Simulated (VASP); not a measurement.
These are modified Becke-Johnson potential (mBJ) with spin-orbit coupling, VASP's PBE PAW potentials (set 64) (plane waves; VASP) values and carry that method's errors.

VASP input:

KPOINTS_OPT:
```
k-points along high-symmetry lines
15
Line-mode
Reciprocal
  0.000000   0.000000   0.000000 ! GAMMA
  0.500000   0.500000   0.000000 ! S

  0.000000   0.000000   0.000000 ! GAMMA
  0.000000   0.000000   0.500000 ! Z

  0.000000   0.000000   0.000000 ! GAMMA
  0.500000   0.000000   0.000000 ! X

  0.000000   0.000000   0.000000 ! GAMMA
  0.000000   0.500000   0.000000 ! Y

  0.000000   0.000000   0.000000 ! GAMMA
  0.500000   0.000000   0.500000 ! U

  0.000000   0.000000   0.000000 ! GAMMA
  0.000000   0.500000   0.500000 ! T

  0.500000   0.500000   0.000000 ! S
  0.500000   0.500000   0.500000 ! R

  0.000000   0.000000   0.500000 ! Z
  0.500000   0.500000   0.500000 ! R
```

**POSCAR**
```
GaP
1
    5.4727347646     0.0000000000     0.0000000000
    0.0000000000     3.8854812993     0.0000000000
    0.0000000000     0.0000000000     3.8301148918
Ga P
2 2
Direct
  0.9991016144   0.0000000000   0.0000000000
  0.4991016144   0.5000000000   0.5000000000
  0.2508983856   0.0000000000   0.5000000000
  0.7508983856   0.5000000000   0.0000000000
```

KPOINTS:
```
Automatic mesh
0
Gamma
4 6 6
0 0 0
```

**INCAR**
```
SYSTEM = GaP
PREC = Accurate
ENCUT = 400
EDIFF = 1E-6
NELM = 200
ALGO = Normal
LREAL = .FALSE.
LASPH = .TRUE.
ISMEAR = 0
SIGMA = 0.05
METAGGA = MBJ
LMIXTAU = .TRUE.
LMAXMIX = 4
LWAVE = .FALSE.
LCHARG = .FALSE.
LORBIT = 11
ISIF = 0
LSORBIT = .TRUE.
MAGMOM = 0 0 0 0 0 0 0 0 0 0 0 0
GGA_COMPAT = .FALSE.
```

POTCAR, in this order: Ga_d P (PBE.64 set). Program: vasp_ncl.

Output

File OSZICAR:
```
       N       E                     dE             d eps       ncg     rms          rms(c)
DAV:   1     0.554636385006E+03    0.55464E+03   -0.14317E+04  5908   0.205E+03
DAV:   2     0.302409039625E+03   -0.25223E+03   -0.24457E+03  6172   0.509E+02
DAV:   3     0.262163591886E+03   -0.40245E+02   -0.39066E+02  6432   0.157E+02
DAV:   4     0.259776211406E+03   -0.23874E+01   -0.23752E+01  7016   0.387E+01
DAV:   5     0.259707819902E+03   -0.68392E-01   -0.68248E-01  7512   0.636E+00    0.778E+00
DAV:   6     0.260857435550E+03    0.11496E+01   -0.17654E+01  6272   0.507E+01    0.550E+00
DAV:   7     0.261077268047E+03    0.21983E+00   -0.27390E+01  5900   0.245E+01    0.482E+00
DAV:   8     0.258087413624E+03   -0.29899E+01   -0.11194E+01  6336   0.155E+01    0.388E+00
DAV:   9     0.260442309979E+03    0.23549E+01   -0.23178E+00  6104   0.678E+00    0.272E+00
DAV:  10     0.261728879311E+03    0.12866E+01   -0.17605E+00  6360   0.689E+00    0.265E+00
DAV:  11     0.262233542375E+03    0.50466E+00   -0.44746E-01  6544   0.341E+00    0.406E+00
DAV:  12     0.262159686003E+03   -0.73856E-01   -0.10123E-01  6336   0.233E+00    0.440E+00
DAV:  13     0.262140506129E+03   -0.19180E-01   -0.33423E-03  7856   0.431E-01    0.446E+00
DAV:  14     0.262262015837E+03    0.12151E+00   -0.15568E-02  5872   0.137E+00    0.379E+00
DAV:  15     0.263001568564E+03    0.73955E+00   -0.54343E-01  5676   0.442E+00    0.564E+00
DAV:  16     0.264640161790E+03    0.16386E+01   -0.25241E-01  5968   0.563E+00    0.113E+01
DAV:  17     0.264092969608E+03   -0.54719E+00   -0.14028E+00  5640   0.734E+00    0.491E+00
DAV:  18     0.263644131365E+03   -0.44884E+00   -0.17068E-01  7304   0.254E+00    0.190E+00
DAV:  19     0.263553689217E+03   -0.90442E-01   -0.39630E-02  5872   0.121E+00    0.186E+00
DAV:  20     0.263397618542E+03   -0.15607E+00   -0.47584E-02  6404   0.162E+00    0.127E+00
DAV:  21     0.263178845783E+03   -0.21877E+00   -0.34455E-02  6456   0.130E+00    0.696E-01
DAV:  22     0.263081999973E+03   -0.96846E-01   -0.80325E-03  6548   0.718E-01    0.427E-01
DAV:  23     0.263013712901E+03   -0.68287E-01   -0.89801E-04  6872   0.198E-01    0.224E-01
DAV:  24     0.262955050345E+03   -0.58663E-01   -0.12708E-03  6404   0.185E-01    0.230E-01
DAV:  25     0.262920855996E+03   -0.34194E-01   -0.76035E-04  6720   0.141E-01    0.291E-01
DAV:  26     0.262913706949E+03   -0.71490E-02   -0.11145E-04  6628   0.869E-02    0.296E-01
DAV:  27     0.262903194374E+03   -0.10513E-01   -0.45421E-04  5780   0.139E-01    0.342E-01
DAV:  28     0.262936015740E+03    0.32821E-01   -0.12762E-04  7676   0.116E-01    0.168E-01
DAV:  29     0.262956855042E+03    0.20839E-01   -0.19237E-04  6160   0.961E-02    0.123E-01
DAV:  30     0.262969364067E+03    0.12509E-01   -0.89025E-05  5836   0.585E-02    0.101E-01
DAV:  31     0.262987755527E+03    0.18391E-01   -0.41009E-05  7128   0.440E-02    0.515E-02
DAV:  32     0.262991645854E+03    0.38903E-02   -0.15396E-05  6048   0.289E-02    0.425E-02
DAV:  33     0.262995244423E+03    0.35986E-02   -0.15550E-06  5380   0.941E-03    0.296E-02
DAV:  34     0.263001135094E+03    0.58907E-02   -0.24378E-06  4776   0.912E-03    0.331E-03
DAV:  35     0.263001127043E+03   -0.80507E-05   -0.20646E-07  2976   0.429E-03    0.252E-03
DAV:  36     0.263000997220E+03   -0.12982E-03   -0.61784E-08  2956   0.291E-03    0.152E-03
DAV:  37     0.263000826717E+03   -0.17050E-03   -0.85181E-08  2928   0.228E-03    0.115E-03
DAV:  38     0.263000631386E+03   -0.19533E-03   -0.24368E-08  2940   0.168E-03    0.598E-04
DAV:  39     0.263000520902E+03   -0.11048E-03   -0.96488E-09  2916   0.908E-04    0.292E-04
DAV:  40     0.263000495620E+03   -0.25282E-04   -0.12586E-08  2928   0.104E-03    0.940E-05
DAV:  41     0.263000497564E+03    0.19438E-05   -0.87749E-09  2920   0.769E-04    0.798E-05
DAV:  42     0.263000496753E+03   -0.81068E-06   -0.18492E-09  2876   0.476E-04
   1 F= 0.26300050E+03 E0= 0.26300050E+03  d E =-.389329E-12  mag=     0.0000    -0.0000    -0.0000
       N       E                     dE             ncg
       N       E                     dE             ncg
```

File OUTCAR:
```
------------------------ aborting loop because EDIFF is reached ----------------------------------------
  volume of cell :       81.44
      direct lattice vectors                 reciprocal lattice vectors
     5.472734765  0.000000000  0.000000000     0.182724002  0.000000000  0.000000000
     0.000000000  3.885481299  0.000000000     0.000000000  0.257368373  0.000000000
     0.000000000  0.000000000  3.830114892     0.000000000  0.000000000  0.261088774
  FREE ENERGIE OF THE ION-ELECTRON SYSTEM (eV)
  ---------------------------------------------------
  free  energy   TOTEN  =       263.0004967531 eV

  energy  without entropy=      263.0004967531  energy(sigma->0) =      263.00049675

     CMBJ =    1.0000

     CMBJA=   -0.0120

     CMBJB=    1.0230

     CMBJE=    0.5000

    CMBJ =    1.2186

 total charge

# of ion       s       p       d       tot
------------------------------------------
    1        0.741   0.705  10.021  11.467
    2        0.741   0.705  10.021  11.467
    3        0.992   1.579   0.000   2.571
    4        0.992   1.579   0.000   2.571
--------------------------------------------------
tot          3.465   4.568  20.043  28.076

 magnetization (x)

# of ion       s       p       d       tot
------------------------------------------
    1        0.000  -0.000   0.000  -0.000
    2        0.000  -0.000   0.000  -0.000
    3        0.000   0.000   0.000   0.000
    4        0.000   0.000   0.000   0.000
--------------------------------------------------
tot          0.000  -0.000   0.000  -0.000

 magnetization (y)

# of ion       s       p       d       tot
------------------------------------------
    1        0.000   0.000   0.000   0.000
    2        0.000   0.000   0.000   0.000
    3        0.000  -0.000   0.000  -0.000
    4        0.000  -0.000   0.000  -0.000
--------------------------------------------------
tot          0.000   0.000   0.000   0.000

 magnetization (z)

# of ion       s       p       d       tot
------------------------------------------
    1        0.000  -0.000   0.000  -0.000
    2        0.000  -0.000   0.000  -0.000
    3        0.000   0.000   0.000   0.000
    4        0.000   0.000   0.000   0.000
--------------------------------------------------
tot          0.000   0.000   0.000   0.000

 Ion:    1  E_soc:     -0.0108571

 Ion:    2  E_soc:     -0.0108571

 Ion:    3  E_soc:     -0.0008711

 Ion:    4  E_soc:     -0.0008711
```
(Selected blocks of OUTCAR.)

OUTCAR:
```
 val. band max:        4.5246052160   @ k =   0.0000   0.0000   0.0000

 cond. band min:       6.8699352477   @ k =   0.0000   0.0000   0.0000


 Fermi energy:         4.7484156277

 k-point     1 :       0.0000    0.0000    0.0000
  band No.  band energies     occupation
      1     -10.4362      1.00000
      2     -10.4362      1.00000
      3     -10.3920      1.00000
      4     -10.3920      1.00000
      5     -10.3905      1.00000
      6     -10.3905      1.00000
      7     -10.3601      1.00000
      8     -10.3601      1.00000
      9      -9.9852      1.00000
     10      -9.9852      1.00000
     11      -9.9818      1.00000
     12      -9.9818      1.00000
     13      -9.8866      1.00000
     14      -9.8866      1.00000
     15      -9.8845      1.00000
     16      -9.8845      1.00000
     17      -9.8837      1.00000
     18      -9.8837      1.00000
     19      -9.8676      1.00000
     20      -9.8676      1.00000
     21      -7.7504      1.00000
     22      -7.7504      1.00000
     23      -4.9292      1.00000
     24      -4.9292      1.00000
     25      -1.8773      1.00000
     26      -1.8773      1.00000
     27       1.8750      1.00000
     28       1.8750      1.00000
     29       2.0459      1.00000
     30       2.0459      1.00000
     31       4.3815      1.00000
     32       4.3815      1.00000
     33       4.4508      1.00000
     34       4.4508      1.00000
     35       4.5246      1.00000
     36       4.5246      1.00000
     37       6.8699      0.00000
     38       6.8699      0.00000
     39       7.1785      0.00000
     40       7.1785      0.00000
     41       7.3484      0.00000
     42       7.3484      0.00000
     43       8.9303      0.00000
     44       8.9303      0.00000

 k-point     2 :       0.2500    0.0000    0.0000
  band No.  band energies     occupation
      1     -10.4298      1.00000
      2     -10.4298      1.00000
      3     -10.3982      1.00000
      4     -10.3982      1.00000
...
```

mBJ is a potential without an energy functional, so only the levels count.

The compound is GaP in the zinc blende structure. This is a bulk cell without vacuum, strained as a (110) film would be: stretched in the plane, by unequal amounts along a and b.

The band edges printed above are those of the k-mesh only. The four-atom cell is twice the primitive one, so its zone is folded and levels from elsewhere in the primitive zone appear at Γ. Both edges at Γ therefore don't make the gap direct. On the line Γ–T the lowest empty level lies lower than at Γ, 2.315 eV above the valence band's top.
